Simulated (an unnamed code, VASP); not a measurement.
# PbS2 in two plane-wave programs, part 2 of 2

One calculation is typed for both programs; each brings its own data sets. How far apart do they land? The cell is taken from a series of runs on this material, whose earlier steps may have relaxed, scaled, displaced or heated it; both programs get it as it stands.

VASP 6.6.1 and the unnamed code.

So far: The structure; VASP: zone-centre phonons, LDA.

## Step 3: unnamed code: zone-centre phonons, LDA

Level of this step: the unnamed code beside VASP: Kohn-Sham DFT, plane waves, LDA (unnamed code).

The unnamed code runs on its default PAW (the set named soft_2) files.

The same cell, functional (in two slightly different forms), mesh and smearing now go to the unnamed code, which takes its cutoff from its data sets.

Input file input.yaml:

```yaml
crystal:
  lattice:
    - [3.6655333949, 0.0, 0.0]
    - [-1.8327666974, 3.1744450384, 0.0]
    - [0.0, 0.0, 30.0]
  atoms:
    - { symbol: Pb, position: [0.3333333333, 0.6666666667, 0.3333333333] }
    - { symbol: S, position: [0.6666666667, 0.3333333333, 0.388475928] }
    - { symbol: S, position: [0.6666666667, 0.3333333333, 0.2781907386] }
  periodic: [true, true, false]
kpoints:
  mp_grid: { grid: [12, 12, 1] }
hamiltonian:
  xc: lda
scf:
  occupations: { method: gaussian, width: 0.01 }
output:
  eigenvalues: true
phonons:
  method: dfpt
```

Started as:

```
dft run input.yaml --threads 8 --pin off --max-ram 14336MiB --backend cpu --events-out ev --progress --plain --runs-dir out
```

Numbers of over 12 decimals in the logs are rounded to 6 here.

Log:

```text
Engine: dft, aarch64-unknown-linux-gnu
Pseudopotentials: kind: paw
Pseudopotential: Pb, paw, valence charge 14, recommended cutoff 420 eV (normal), Pb.paw
Pseudopotential: S, paw, valence charge 6, recommended cutoff 420 eV (normal), S.paw
Functional definition: SPW92
  exchange = slater_x
  correlation = pw_c
Crystal: 3 atoms, lattice volume = 349.081 Å³
Basis set: ecut = 420 eV, 6785 PW (Γ), exchange–correlation on 50×50×432 points (8 copies of the dense FFT grid, shifted against one another)
Bands: 17, of which v1, the nominal top of the filled ones, is band 13 counted from 1 (12 counted from 0)
Symmetry: 12 space group operations
k-points: 43 of 144 (irreducible under 2 space group operations, time reversal used)
Non-local potential: Pb, projectors of the file, l = 0: 2, l = 1: 2, l = 2: 2, l = 3: 2
Non-local potential: S, projectors of the file, l = 0: 2, l = 1: 2, l = 2: 2
PAW form: soft (Blöchl's): semilocal exchange-correlation on the pseudo side does not see the compensation charge
PAW frozen core: Pb, regenerated for the run's functional, and the local potential with it (the file was generated under x = pbe(κ = 0.804, μ = 0.219515), c = pbe(β = 0.066725))
PAW frozen core: S, regenerated for the run's functional, and the local potential with it (the file was generated under x = pbe(κ = 0.804, μ = 0.219515), c = pbe(β = 0.066725))
PAW one-centre angular grid: Pb, 590 points (default); XC on 64 Gauss nodes
PAW one-centre angular grid: S, 110 points (default); XC on 64 Gauss nodes
Initial density: superposition of atomic densities (neutral atoms: chi_scale 0, normalization atom), corrected by the library's trained network
Initial wavefunctions: pseudopotential atomic-orbital guess
Functional: x = slater, c = lda
SCF iter   1: F=—  HF=-13340.519095 eV  |F-HF|=—  |Δ(HF+E_count)|=         —  Δρ=2.38e-3  dr2=1.41e-2  ethr=1.77e-3  ⟨swp⟩=16.7  Hψ=8000  notcnv=0
preconditioner: auto → none  [insulator: Δε(μ)=0.067 eV  Ē_g=13.364 eV  σ=0.010 eV  W_gap=1.00  n_scr=16 (ndim 8)  ℏωp=10.1 eV  f_vac=0.763  D(μ)=0.00/eV (n_scr^D=0)  ε∞_Penn≈1.6]
SCF iter   2: F=—  HF=-13340.516309 eV  |F-HF|=—  |Δ(HF+E_count)|=   2.79e-3  Δρ=9.13e-4  dr2=2.08e-3  ethr=5.43e-5  ⟨swp⟩=4.1  Hψ=2219  notcnv=0
SCF iter   3: F=—  HF=-13340.517436 eV  |F-HF|=—  |Δ(HF+E_count)|=   1.13e-3  Δρ=3.72e-4  dr2=1.56e-3  ethr=7.99e-6  ⟨swp⟩=4.3  Hψ=1988  notcnv=0
SCF iter   4: F=—  HF=-13340.517190 eV  |F-HF|=—  |Δ(HF+E_count)|=   2.47e-4  Δρ=1.60e-4  dr2=9.18e-5  ethr=5.99e-6  ⟨swp⟩=3.5  Hψ=1377  notcnv=0
SCF iter   5: F=—  HF=-13340.517245 eV  |F-HF|=—  |Δ(HF+E_count)|=   5.54e-5  Δρ=3.02e-5  dr2=3.59e-6  ethr=3.53e-7  ⟨swp⟩=3.1  Hψ=1590  notcnv=0
SCF iter   6: F=—  HF=-13340.517247 eV  |F-HF|=—  |Δ(HF+E_count)|=   2.17e-6  Δρ=7.40e-6  dr2=9.88e-8  ethr=1.38e-8  ⟨swp⟩=3.1  Hψ=1608  notcnv=0
SCF iter   7: F=—  HF=-13340.517308 eV  |F-HF|=—  |Δ(HF+E_count)|=   6.10e-5  Δρ=1.38e-6  dr2=3.70e-9  ethr=3.80e-10  ⟨swp⟩=3.4  Hψ=1665  notcnv=0
SCF iter   8: F=—  HF=-13340.517308 eV  |F-HF|=—  |Δ(HF+E_count)|=   1.19e-8  Δρ=1.67e-7  dr2=1.19e-10  ethr=1.42e-11  ⟨swp⟩=3.0  Hψ=1666  notcnv=0
SCF iter   9: F=-13340.517308 eV  HF=-13340.517308 eV  |F-HF|=3.09e-11  |Δ(HF+E_count)|=  3.64e-12  Δρ=4.49e-8  dr2=7.65e-12  ethr=1.00e-12  ⟨swp⟩=12.7  Hψ=6152  notcnv=0
SCF 1 converged in 9 iterations: F = -13340.517308 eV  dr2 = 7.65e-12
  greatest PAW one-centre occupation: 0.983 electrons in one spin orbital (limit 2), on the Pb atom at site 0 (counted from 0), in its partial waves of l = 2
DFPT response loops at Γ: preconditioner auto → none (the input reference at scf.mixing.eps_inf says where Resta's filter doesn't serve); β = 0.50; Broyden in place of MSR1
SCF converged after 9 iterations
Free energy (F): -13340.517308 eV
Harris-Foulkes:  -13340.517308 eV  (|F-HF|=3.09e-11)
Internal energy: -13340.517308 eV  (E = F + TS)
E sigma→0 (E₀):  -13340.517308 eV
Fermi energy:    -6.577061 eV
--- Per-component energies (eV) ---
  E_band       = -418.115772
  E_kinetic    = 504.174014
  E_local      = -33213.683878  (includes V_loc(G=0)·N_el)
  E_nonlocal   = 416.051824
  E_hartree    = 16269.030452
  E_xc         = -407.982287
  E_vxc        = -304.640492  (∫ρ·V_xc dr)
  E_paw        = -11246.689249  (= ΣΔE_a)
  E_vpaw       = -358.078167  (= ΣTr[D̂ρ^β])
  E_aug_tail   = 0.000049  (compensation charges beyond the density's cutoff)
  E_ewald      = 14338.353087
  E_core_change = 0.228681  (= ΣΔE_core)
  E_smearing   = -0.000000  (= −TS)
  E_closure    = 0.000000  (closes the sum)
  Σ components = -13340.517308   (vs F -13340.517308, Δ=0.00e0)
--- Band table (eV; the first three rows and the last of 43) ---
  k-point 0: bands = [... 9 lower, -7.2059, -7.2059, -6.6121, -6.6121, -6.2203, -2.2492, -1.3067, -1.3067]
  k-point 1: bands = [... 9 lower, -7.8343, -7.3325, -6.9475, -6.6455, -5.7714, -1.8921 (-1.8921°), -1.7592, -1.1823]
  k-point 2: bands = [... 9 lower, -8.1484, -7.6494, -7.4762, -6.7341, -5.4153, -2.4590, -1.2290, -0.9286]
  k-point 42: bands = [... 9 lower, -9.8896, -9.6421, -7.9737, -6.8816, -5.6774, -3.2523, -0.7475, -0.2638]
  ° read free of the cell's end (the report's vacuum.weakly_bound_levels)
--- Phonons (Γ-DFPT): 4 representative perturbations + reference, on 43 of 144 k-points (Σ response iterations 21) ---
  k mesh reduced under 2 symmetry operations, with k and −k counted as one. Each operation leaves every solved perturbation unchanged. A smaller set is not used because it would not reduce the number of displacements times k-points to solve
  ASR residual: 4.496e-5 → 0.000e0 eV/Å²; symmetrization residual: 4.216e-5 eV/Å²
  ASR residual per site (eV/Å²): 4.50e-5 1.70e-5 1.70e-5
  Γ frequencies (cm⁻¹): -141.82 -141.82 0.00 0.00 0.00 167.67 167.67 279.66 327.33
  non-analytic LO–TO correction: not included (Born effective charges unavailable; polar crystals: no LO–TO splitting at Γ)
```

Wall time 26 s (8 threads of Arm Neoverse V2, shared host).

## Step 4: Comparison

Known differences besides the potentials themselves: the unnamed code cuts the interaction across the vacuum, VASP repeats the sheet without a dipole correction; the cutoff is 420 eV in the unnamed code and 500 eV in VASP; VASP's log shows a relativistic correction to its local exchange, the unnamed code's none. Total energies have different zeros and are not compared.

The two programs side by side:

| quantity | unnamed code | VASP | difference |
| --- | --- | --- | --- |
| optical mode 1 to 2 (imaginary, printed as negative) (cm⁻¹) | -141.8 | -141.1 | -0.7 |
| optical mode 3 to 4 (cm⁻¹) | 167.7 | 167.2 | +0.29 % |
| optical mode 5 (cm⁻¹) | 279.7 | 280.5 | -0.32 % |
| optical mode 6 (cm⁻¹) | 327.3 | 327.2 | +0.05 % |

Modes are paired by rising frequency, not by their patterns, so a pair may set unlike modes beside each other; they are those without the splitting of longitudinal modes. Where the cell holds vacuum, a pressure given here is an average over it and none of the material.

## Step 5: Outcome

- r.m.s. difference of the optical zone-centre modes, each program's sorted by frequency (zone-centre phonons, LDA): 0.61 cm⁻¹

What this shows: The r.m.s. difference of the optical zone-centre modes, each program's sorted by frequency is 0.61 cm⁻¹ (zone-centre phonons, LDA). Such differences can come from data sets, numerical settings and the points named under the comparisons, not from the functional's error against experiment.

[Lines on the potential files, build, host, timing and source positions are cut from VASP's logs without a mark.]

[Logs are printed without paths, hosts, clocks, repeated set-up lines and the standing remarks that a program may print on its own settings, such as how far it seeks lower states.]

[Hosts, paths, dates, database ids (printed as entryN), source tags and the programs' standing remarks are cut or masked in the printed files.]

[VASP runs that did not converge can be left out without a line of their own.]
